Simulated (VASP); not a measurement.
Data:

```xyz
4
Lattice="1.6020 -2.7748 0.0000 1.6020 2.7748 0.0000 0.0000 0.0000 5.4750" Properties=species:S:1:pos:R:3 pbc="T T T"
Mn     0.0000     0.0000     2.7375
Mn     0.0000     0.0000     0.0000
As     1.6020     0.9249     1.3687
As     1.6020    -0.9249     4.1062
```
Starting moments (μB, in the order of the record's atoms Mn Mn As As): 1.8 1.8 -0.1 -0.1.

Level of theory: LDA (Ceperley-Alder, Perdew-Zunger), VASP's LDA PAW potentials (set 64) (plane waves; VASP). Settings: 500 eV cut-off, 11×11×6 Γ-centred mesh, first-order Methfessel-Paxton smearing of 0.10 eV, potentials Mn_pv As.

Problem. What does the run give for the cell moment, energy per atom (σ→0), pressure, band gap (on the k-mesh) with the smallest direct gap where there is one?

Solution. 
The band gap (on the k-mesh) is none (metal, semimetal or under 0.01 eV). The cell moment comes out as 1.55 μB and the energy per atom (σ→0) comes out as -7.838 eV/atom. The pressure comes out as 19.86 GPa.

Problem. Give the moment on each site (PAW-sphere projection).

Solution. 
```
site  moment (μB)
----  -----------
Mn1          0.81
Mn2          0.81
As3         -0.04
As4         -0.04
```

The absolute energy has meaning only against runs of the same code, potentials and settings.

The compound is MnAs in the NiAs type structure. It was relaxed first under an external pressure of 20 GPa.
